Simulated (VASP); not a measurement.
# Band-edge properties of Pb2C, part 3 of 3

Aim: the gap of Pb2C, the masses at its band edges and their response to strain. The cell is generated by rule, not measured, and may not be a known phase.

VASP 6.6.1, plane waves and PAW; the level of theory is named at each step.

Still holding for the runs below: The k-mesh is coarse for a metal.

So far. Step 3 (Bands on a dense mesh): At 142.0 GPa the cell is away from the equilibrium volume of this level: left free, it would expand. Step 5 (Orbitals for bands with HSE06): The run ends at a pressure of 149.78 GPa.

The structure was built from a prototype and need not be the compound's stable phase.

### 6. Bands with HSE06

This step: HSE06; plane waves and PAW (C, Pb_d); invented cell (VASP 6.6.1).

A quarter of screened exact exchange corrects much of the semilocal gap error; its cost forces a coarser mesh.

Input file INCAR:

```
SYSTEM = Pb2C
PREC = Accurate
ENCUT = 520
EDIFF = 1E-06
NELM = 100
ISMEAR = 0
SIGMA = 0.02
LREAL = .FALSE.
ALGO = Normal
LHFCALC = .TRUE.
AEXX = 0.25
GGA = PE
HFSCREEN = 0.2
LASPH = .TRUE.
NBANDS = 22
PRECFOCK = Fast
LORBIT = 11
LWAVE = .FALSE.
LCHARG = .FALSE.
KPAR = 4
ISIF = 2
```

Input file POSCAR:

```
Pb2C
1.0
    0.0000000000      2.6760200000      2.6760200000
    2.6760200000      0.0000000000      2.6760200000
    2.6760200000      2.6760200000      0.0000000000
C Pb
1 2
Direct
    0.0000000000      0.0000000000      0.0000000000
    0.2500000000      0.2500000000      0.2500000000
    0.7500000000      0.7500000000      0.7500000000
```

Input file KPOINTS:

```
Automatic mesh
0
Gamma
6 6 6
0 0 0
```

Input file KPOINTS_OPT:

```
Line mode
8
Line-mode
Reciprocal
  0.00000000   0.00000000   0.00000000 GAMMA
  0.50000000   0.00000000   0.50000000 X

  0.50000000   0.00000000   0.50000000 X
  0.50000000   0.25000000   0.75000000 W

  0.50000000   0.25000000   0.75000000 W
  0.37500000   0.37500000   0.75000000 K

  0.37500000   0.37500000   0.75000000 K
  0.00000000   0.00000000   0.00000000 GAMMA

  0.00000000   0.00000000   0.00000000 GAMMA
  0.50000000   0.50000000   0.50000000 L

  0.50000000   0.50000000   0.50000000 L
  0.62500000   0.25000000   0.62500000 U

  0.62500000   0.25000000   0.62500000 U
  0.50000000   0.25000000   0.75000000 W

  0.50000000   0.25000000   0.75000000 W
  0.50000000   0.50000000   0.50000000 L

  0.50000000   0.50000000   0.50000000 L
  0.37500000   0.37500000   0.75000000 K

  0.62500000   0.25000000   0.62500000 U
  0.50000000   0.00000000   0.50000000 X
```

Potentials, in the order of the species: C and Pb_d (PBE family, release 64).

The run starts from files that an earlier step left in the folder.

On the command line:

```sh
$ mpirun -np 4 vasp_std
```

The program printed:

```text
[banner, memory and clock lines left out]
running    4 mpi-ranks, on    1 nodes
 distrk:  each k-point on    1 cores,    4 groups
 distr:  one band on    1 cores,    1 groups

 POSCAR found type information on POSCAR C Pb
 POSCAR found :  2 types and       3 ions
 LDA part: xc-table for (Slater+PW92), standard interpolation
 found WAVECAR, reading the header
 POSCAR, INCAR and KPOINTS ok, starting setup
 FFT: planning ... GRIDC
 FFT: planning ... GRID_SOFT
 FFT: planning ... GRID
 reading WAVECAR
 the WAVECAR file was read successfully
 initial charge from wavefunction
 entering main loop
       N       E                     dE             d eps       ncg     rms          rms(c)
DAV:   1    -0.591042912631E+01   -0.59104E+01   -0.58891E-01   934   0.116E+01    0.624E-01
DAV:   2    -0.590901697843E+01    0.14121E-02   -0.27333E-02  1048   0.214E+00    0.342E-01
DAV:   3    -0.590961581093E+01   -0.59883E-03   -0.72922E-03  1086   0.950E-01    0.170E-01
DAV:   4    -0.590963405285E+01   -0.18242E-04   -0.41216E-04   938   0.194E-01    0.939E-02
DAV:   5    -0.590964008288E+01   -0.60300E-05   -0.95809E-05  1038   0.922E-02    0.537E-02
DAV:   6    -0.590966343263E+01   -0.23350E-04   -0.27116E-05   934   0.459E-02    0.330E-02
DAV:   7    -0.590967018498E+01   -0.67523E-05   -0.32956E-06   794   0.204E-02    0.193E-02
DAV:   8    -0.590967289223E+01   -0.27072E-05   -0.20582E-06   666   0.103E-02    0.115E-02
DAV:   9    -0.590967583361E+01   -0.29414E-05   -0.26433E-07   496   0.644E-03    0.699E-03
DAV:  10    -0.590967689149E+01   -0.10579E-05   -0.25554E-07   478   0.503E-03    0.422E-03
DAV:  11    -0.590967763459E+01   -0.74310E-06   -0.94281E-08   460   0.394E-03
   1 F= -.59096776E+01 E0= -.59090902E+01  d E =-.117480E-02
 Start KPOINTS_OPT (optional k-point list driver)
k-point batch [1-16\80]
       N       E                     dE             ncg
DAV:   1     0.631018438366E+04   -0.88102E+04      720
DAV:   2     0.528020524941E+03   -0.57822E+04      722
DAV:   3     0.403459376256E+02   -0.48767E+03      830
DAV:   4     0.190895854097E+02   -0.21256E+02      876
DAV:   5     0.184406690095E+02   -0.64892E+00     1036
DAV:   6     0.184199890474E+02   -0.20680E-01      980
DAV:   7     0.184191321075E+02   -0.85694E-03     1036
DAV:   8     0.184191085833E+02   -0.23524E-04      674
DAV:   9     0.184191082030E+02   -0.38023E-06      562
[...]
k-point batch [65-80\80]
       N       E                     dE             ncg
DAV:   1     0.624697788106E+04   -0.12736E+05      704
DAV:   2     0.479323985176E+03   -0.57677E+04      710
DAV:   3    -0.553421641219E+01   -0.48486E+03      856
DAV:   4    -0.275592680155E+02   -0.22025E+02      880
DAV:   5    -0.282220946530E+02   -0.66283E+00     1018
DAV:   6    -0.282437466938E+02   -0.21652E-01     1024
DAV:   7    -0.282443759526E+02   -0.62926E-03     1036
DAV:   8    -0.282443947305E+02   -0.18778E-04      678
DAV:   9    -0.282443951157E+02   -0.38513E-06      610
```

Elapsed: 40 min, on 4 MPI ranks of AMD EPYC 9R45, shared host; peak memory 1.2 GiB.

OUTCAR, selected parts (step 6):

```text
   k-points           NKPTS =     16   k-points in BZ     NKDIM =    216   number of bands    NBANDS=     22

   NELECT =      32.0000    total number of electrons

  exchange ACFDT corr.  =         0.00000000  see jH, gK, PRB 81, 115126

 E-fermi :  16.4047

 k-point     1 :       0.0000    0.0000    0.0000
  band No.  band energies     occupation
    ...
     14      12.8771      2.00000
     15      12.8771      2.00000
     16      14.7876      2.00000
     17      14.7876      2.00000
     18      14.7876      2.00000
     19      16.4940      0.00000
     20      23.1006      0.00000
     21      23.1006      0.00000
     22      23.1006      0.00000

  Total       35.0627710     35.0627710     35.0627710      0.0000000     -0.0000000      0.0000000
  in kB     1465.7461331   1465.7461331   1465.7461331      0.0000000     -0.0000000      0.0000000
  external PRESSURE =    1465.7461331 kB  Pullay stress =       0.0000000 kB

 POSITION                                       TOTAL-FORCE (eV/Angst)
 -----------------------------------------------------------------------------------
      0.00000      0.00000      0.00000        -0.000000      0.000000      0.000000
      1.33801      1.33801      1.33801         0.000000     -0.000000     -0.000000
      4.01403      4.01403      4.01403        -0.000000      0.000000      0.000000
 -----------------------------------------------------------------------------------
    total drift:                                0.000000     -0.000000      0.000000

  FREE ENERGIE OF THE ION-ELECTRON SYSTEM (eV)
  ---------------------------------------------------
  free  energy   TOTEN  =        -5.9096776346 eV

  energy  without entropy=       -5.9085028319  energy(sigma->0) =       -5.90909023

[... 7 parts as in an earlier step ...]

[... 9 further parts left out ...]
```

This step gave:

| Quantity | Value |
| --- | --- |
| SCF cycles | 11 |
| free energy (TOTEN) | -5.910 eV |
| energy at zero smearing | -5.909 eV |
| Fermi energy | 16.40 eV |
| pressure | 146.6 GPa |

The electronic bands at the labelled points (eV, zero at the Fermi level; # counts the bands kept):

```csv
point,#2,#3,#4,#5,#6,#7,#8,#9
Γ,-3.53,-3.53,-3.53,-1.62,-1.62,-1.62,0.09,6.70
0.57 of the way,-7.41,-7.41,-6.03,-2.82,2.15,2.54,2.54,9.96
X,-8.98,-8.98,-6.87,-3.61,2.83,5.40,5.40,9.16
0.43 of the way,-10.63,-9.55,-4.60,-2.61,2.29,3.89,5.64,8.91
W,-12.62,-10.36,-0.43,-0.43,0.14,0.74,6.70,6.70
0.43 of the way,-12.37,-9.56,-2.62,-0.08,0.85,1.83,5.83,7.27
K,-12.51,-7.89,-4.81,-0.19,1.64,3.40,4.39,8.01
0.43 of the way,-10.31,-5.10,-3.80,-0.97,0.14,2.50,3.95,6.14
Γ,-3.53,-3.53,-3.53,-1.62,-1.62,-1.62,0.09,6.70
0.43 of the way,-6.02,-4.51,-4.51,-0.98,-0.04,-0.04,3.14,6.05
L,-6.68,-5.19,-5.19,0.75,0.75,1.93,2.59,8.25
0.57 of the way,-10.01,-6.66,-4.17,-0.27,1.81,2.79,4.24,7.26
U,-12.51,-7.89,-4.81,-0.19,1.64,3.40,4.39,8.01
0.43 of the way,-12.41,-9.04,-3.38,-0.13,1.18,2.30,5.42,7.49
W,-12.62,-10.36,-0.43,-0.43,0.14,0.74,6.70,6.70
0.43 of the way,-10.41,-7.91,-2.69,-1.01,1.69,2.71,4.65,6.45
L,-6.68,-5.19,-5.19,0.75,0.75,1.93,2.59,8.25
0.57 of the way,-10.01,-6.66,-4.17,-0.27,1.81,2.79,4.24,7.26
K,-12.51,-7.89,-4.81,-0.19,1.64,3.40,4.39,8.01
jump to U,-12.51,-7.89,-4.81,-0.19,1.64,3.40,4.39,8.01
0.43 of the way,-11.02,-8.59,-5.44,-2.44,2.40,4.54,4.95,9.39
X,-8.98,-8.98,-6.87,-3.61,2.83,5.40,5.40,9.16
```

Of the projections kept (C, Pb), the largest for each band there; the rest of the weight can lie on other orbitals:

```csv
point,#2,#3,#4,#5,#6,#7,#8,#9
Γ,C 0.64,C 0.64,C 0.64,Pb 1.00,Pb 1.00,Pb 1.00,Pb 1.00,Pb 1.00
X,Pb 0.72,Pb 0.72,Pb 1.00,Pb 0.70,C 0.75,C 0.53,C 0.53,-
W,Pb 0.91,Pb 0.78,Pb 0.66,Pb 0.66,Pb 0.73,C 0.56,Pb 0.65,Pb 0.65
K,Pb 0.84,Pb 0.68,Pb 0.86,Pb 0.65,C 0.60,Pb 0.60,Pb 0.56,Pb 1.00
Γ,C 0.64,C 0.64,C 0.64,Pb 1.00,Pb 1.00,Pb 1.00,Pb 1.00,Pb 1.00
L,Pb 0.63,Pb 0.52,Pb 0.52,Pb 1.00,Pb 1.00,Pb 0.83,C 0.58,Pb 0.78
```

The electronic bands as a text plot (rows in eV, shown from -8.0 to 4.5 only):

```
    4.2 |  *             ***** *           *  **           * *
    3.7 |  *   *   *       *                 *              * *
    3.2 |           *    **         **    *   **       * *   *
    2.6 |   *** ***     *   **        ** *           *  *  *   **
    2.1 |    ***   *                    *****   *   *******   *
    1.6 | *         ** ****     ** *    *  *   * *    *    *
    1.1 |   *         **      *        *  *  ** *  **  * *  **
    0.6 |            *    **          ****   **  **     *   **
    0.0 |* *          **** *****  *  **   *    ****    * *
   -0.5 |            *         *    *      **     **  *   **
   -1.0 | *           *     **  **   *             ***        *
   -1.5 |*           *        * *****
   -2.0 |           *          *** *             *  *
   -2.6 |   *      *   *
   -3.1 | ** ***                                               *
   -3.6 |**     *** *       **  ****            *    *          *
   -4.1 | **            *  *  **** **      **         *   **
   -4.6 |          *     **   * **   **   *  ***       * *  **
   -5.1 |  **               **      *  ****            ***    *
   -5.7 |                                  *                   *
   -6.2 |   ***            *         **     *         *   *
   -6.7 |**    ****            *****   ***           *  *  *    *
   -7.2 |    **           *               *  *         * *  *
   -7.7 |  *             *     *    *      *  **             *
         Γ       X    W  K        Γ      L     U  W     L   K|U X
```

Of the bands kept, 3 cross the Fermi level on this path.

### 7. Summary of results

| Item | Value |
| --- | --- |
| gap, PBEsol | none |
| gap with spin-orbit coupling | none |
| gap, HSE06 without spin-orbit coupling | none |

What this shows: At this level the bands overlap or touch. Masses were not obtained, since there is no gap at this level. The strain response was not obtained, since there is no gap at this level.

[Lines on the potential files, build, host, timing and source positions are cut from VASP's logs without a mark.]

[Logs are printed without paths, hosts, clocks, repeated set-up lines and the standing remarks that a program may print on its own settings, such as how far it seeks lower states.]

[Hosts, paths, dates, database ids (printed as entryN), source tags and the programs' standing remarks are cut or masked in the printed files.]

[In band tables of VASP the shares of atoms and orbitals are scaled to a sum of 1 inside the atoms' spheres.]
